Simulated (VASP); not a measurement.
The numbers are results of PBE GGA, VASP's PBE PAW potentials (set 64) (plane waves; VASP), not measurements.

The input files of a VASP run:

### KPOINTS
```
kpoints
0
gamma
4 4 4
0 0 0
```

**INCAR**
```
# general
SYSTEM  = Ge6Si10
PREC    = Accurate
ENCUT   = 400
LREAL   = Auto
LASPH   = .TRUE.

# electronic loop
EDIFF   = 1E-6
NELM    = 100
ALGO    = Normal
LMAXMIX = 4

# smearing
ISMEAR  = 0
SIGMA   = 0.05

# functional
GGA     = PE

# output
LWAVE   = .TRUE.
LCHARG  = .FALSE.
```

File POSCAR:
```
Ge6Si10
1.0
  0.0000000000   5.5627102217   5.5630840428
  5.5627102217   0.0000000000   5.5630840428
  5.5627102217   5.5627102217   0.0000000000
Ge Si
6 10
Direct
  0.9984152072   0.9984152072   0.9982946015
  0.1283751729   0.1283751729   0.1216248271
  0.9984152072   0.9984152072   0.5048749842
  0.0048749842   0.4982946015   0.4984152072
  0.4982946015   0.0048749842   0.4984152072
  0.6216248271   0.6216248271   0.6283751729
  0.1250000000   0.1250000000   0.6250000000
  0.9987099636   0.5044711985   0.9984094189
  0.1281788011   0.6218211989   0.1218211989
  0.1281788011   0.6218211989   0.6281788011
  0.5044711985   0.9987099636   0.9984094189
  0.6218211989   0.1281788011   0.1218211989
  0.6218211989   0.1281788011   0.6281788011
  0.4984094189   0.4984094189   0.0044711985
  0.6250000000   0.6250000000   0.1250000000
  0.4984094189   0.4984094189   0.4987099636
```

POTCAR, in this order: Ge_d Si (PBE.64 set). Program: vasp_std.

What will the output report for the number of irreducible k-points (NKPTS), largest plane-wave count, number of space-group operations, FFT grid (NGX, NGY, NGZ)?

- number of irreducible k-points (NKPTS): 13
- largest plane-wave count: 6314
- number of space-group operations: 8
- FFT grid (NGX, NGY, NGZ): 54 × 54 × 54
